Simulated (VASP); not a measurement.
Computed with optB86b-vdW, VASP's PBE PAW potentials (set 64) (plane waves; VASP).

VASP input:

### KPOINTS
```
Automatic mesh
0
Gamma
15 15 15
0 0 0
```

INCAR:
```
AGGAC = 0.0
ALGO = Normal
EDIFF = 1E-7
ENCUT = 520
GGA = MK
ISIF = 2
ISMEAR = 1
LASPH = .TRUE.
LCHARG = .FALSE.
LMAXMIX = 4
LREAL = .FALSE.
LUSE_VDW = .TRUE.
LWAVE = .FALSE.
NELM = 100
PARAM1 = 0.1234
PARAM2 = 1.0
PREC = Accurate
SIGMA = 0.1
SYSTEM = TiN
```

File POSCAR:
```
TiN
1
    0.0000000000     2.0718778126     2.0718778126
    2.0718778126     0.0000000000     2.0718778126
    2.0718778126     2.0718778126     0.0000000000
Ti N
1 1
Direct
  0.0000000000   0.0000000000   0.0000000000
  0.5000000000   0.5000000000   0.5000000000
```

POTCAR, in this order: Ti_sv N (PBE.64 set). Program: vasp_std.

The resulting files:

OUTCAR:
```
 ion  position               nearest neighbor table
   1  0.000  0.000  0.000-   2 2.07   2 2.07   2 2.07   2 2.07   2 2.07   2 2.07
   2  0.500  0.500  0.500-   1 2.07   1 2.07   1 2.07   1 2.07   1 2.07   1 2.07
  LATTYP: Found a face centered cubic cell.
 ALAT       =     4.1437556252
 Subroutine PRICEL returns:
 Original cell was already a primitive cell.
 Subroutine GETGRP returns: Found 48 space group operations
The static configuration has the point symmetry O_h .
The dynamic configuration has the point symmetry O_h .
 Subroutine INISYM returns: Found 48 space group operations
 Subroutine IBZKPT returns following result:
 Found    120 irreducible k-points:

 Following reciprocal coordinates:
            Coordinates               Weight
  0.000000  0.000000  0.000000      1.000000
  0.066667  0.000000  0.000000      8.000000
  0.133333  0.000000  0.000000      8.000000
  0.200000  0.000000  0.000000      8.000000
  0.266667  0.000000  0.000000      8.000000
  0.333333  0.000000  0.000000      8.000000
  0.400000  0.000000  0.000000      8.000000
  0.466667  0.000000  0.000000      8.000000
  0.066667  0.066667  0.000000      6.000000
...
```

### OSZICAR
```
       N       E                     dE             d eps       ncg     rms          rms(c)
DAV:   1     0.148224943946E+03    0.14822E+03   -0.90164E+03  2888   0.171E+03
DAV:   2    -0.817936849795E+01   -0.15640E+03   -0.14967E+03  3076   0.422E+02
DAV:   3    -0.202278615936E+02   -0.12048E+02   -0.11862E+02  3468   0.117E+02
DAV:   4    -0.208240939258E+02   -0.59623E+00   -0.59354E+00  4012   0.248E+01
DAV:   5    -0.208408057438E+02   -0.16712E-01   -0.16710E-01  3704   0.357E+00    0.203E+01
DAV:   6    -0.159893581626E+02    0.48514E+01   -0.29850E+01  3444   0.734E+01    0.690E+00
DAV:   7    -0.157736125089E+02    0.21575E+00   -0.29215E+00  3260   0.231E+01    0.560E+00
DAV:   8    -0.158076949965E+02   -0.34082E-01   -0.71393E-01  3072   0.126E+01    0.328E+00
DAV:   9    -0.157590612561E+02    0.48634E-01   -0.13243E-01  3096   0.597E+00    0.105E+00
DAV:  10    -0.157565042641E+02    0.25570E-02   -0.51113E-02  3132   0.356E+00    0.489E-01
DAV:  11    -0.157553146783E+02    0.11896E-02   -0.56529E-03  3156   0.118E+00    0.104E-01
DAV:  12    -0.157552621418E+02    0.52536E-04   -0.61356E-04  3892   0.397E-01    0.310E-02
DAV:  13    -0.157552584357E+02    0.37061E-05   -0.77812E-05  3460   0.134E-01    0.655E-03
DAV:  14    -0.157552588210E+02   -0.38529E-06   -0.24221E-06  3420   0.204E-02    0.196E-03
DAV:  15    -0.157552586804E+02    0.14060E-06   -0.32300E-07  3104   0.840E-03    0.111E-03
DAV:  16    -0.157552587019E+02   -0.21511E-07   -0.29599E-08  1532   0.241E-03
   1 F= -.15755259E+02 E0= -.15755347E+02  d E =0.264721E-03
```

**OUTCAR**
```
------------------------ aborting loop because EDIFF is reached ----------------------------------------
  FORCE on cell =-STRESS in cart. coord.  units (eV):
  Direction    XX          YY          ZZ          XY          YZ          ZX
  --------------------------------------------------------------------------------------
  Total        2.2452084      2.2452084      2.2452084      0.0000000      0.0000000      0.0000000
  in kB      202.2296466    202.2296466    202.2296466      0.0000000      0.0000000      0.0000000
  external PRESSURE =     202.2296466 kB  Pullay stress =       0.0000000 kB
  volume of cell :       17.79
      direct lattice vectors                 reciprocal lattice vectors
     0.000000000  2.071877813  2.071877813    -0.241326973  0.241326973  0.241326973
     2.071877813  0.000000000  2.071877813     0.241326973 -0.241326973  0.241326973
     2.071877813  2.071877813  0.000000000     0.241326973  0.241326973 -0.241326973
 POSITION                                       TOTAL-FORCE (eV/Angst)
 -----------------------------------------------------------------------------------
      0.00000      0.00000      0.00000        -0.000000      0.000000      0.000000
      2.07188      2.07188      2.07188         0.000000     -0.000000      0.000000
 -----------------------------------------------------------------------------------
    total drift:                                0.000000     -0.000000     -0.000000
  FREE ENERGIE OF THE ION-ELECTRON SYSTEM (eV)
  ---------------------------------------------------
  free  energy   TOTEN  =       -15.7552587019 eV

  energy  without entropy=      -15.7555234228  energy(sigma->0) =      -15.75534694
```
(Selected blocks of OUTCAR.)

File OUTCAR:
```
 val. band max:       12.2518025679   @ k =  -0.0667   0.0667   0.0000

 cond. band min:      12.2814389127   @ k =  -0.4667   0.2667   0.0667


 Fermi energy:        12.2765980283

 k-point     1 :       0.0000    0.0000    0.0000
  band No.  band energies     occupation
      1     -45.2946      2.00000
      2     -21.3235      2.00000
      3     -21.3235      2.00000
      4     -21.3235      2.00000
      5      -5.1166      2.00000
      6      10.1932      2.00000
      7      10.1932      2.00000
      8      10.1932      2.00000
      9      11.6240      2.00000
     10      11.6240      2.00000
     11      11.6240      2.00000
     12      12.9577     -0.00000

 k-point     2 :       0.0667    0.0000    0.0000
  band No.  band energies     occupation
      1     -45.2888      2.00000
      2     -21.3618      2.00000
      3     -21.3265      2.00000
      4     -21.3265      2.00000
      5      -5.0191      2.00000
      6       9.6619      2.00000
      7       9.7818      2.00000
      8       9.7818      2.00000
      9      11.7678      2.00000
     10      11.7678      2.00000
     11      11.9142      2.00000
     12      13.3857     -0.00000

 k-point     3 :       0.1333    0.0000    0.0000
  band No.  band energies     occupation
      1     -45.2726      2.00000
      2     -21.4689      2.00000
      3     -21.3349      2.00000
      4     -21.3349      2.00000
      5      -4.7384      2.00000
      6       8.6089      2.00000
      7       9.0070      2.00000
      8       9.0070      2.00000
      9      12.0623      2.00980
     10      12.0623      2.00980
     11      12.3488      0.06527
     12      14.3305      0.00000

 k-point     4 :       0.2000    0.0000    0.0000
  band No.  band energies     occupation
      1     -45.2486      2.00000
      2     -21.6235      2.00000
      3     -21.3473      2.00000
      4     -21.3473      2.00000
      5      -4.3066      2.00000
      6       7.4201      2.00000
...
```

The compound is TiN in the rock salt structure. This cell is one point of a volume scan, at 0.94 of the reference volume. The electron count is odd and the run is not spin-polarised, which forces a metal.
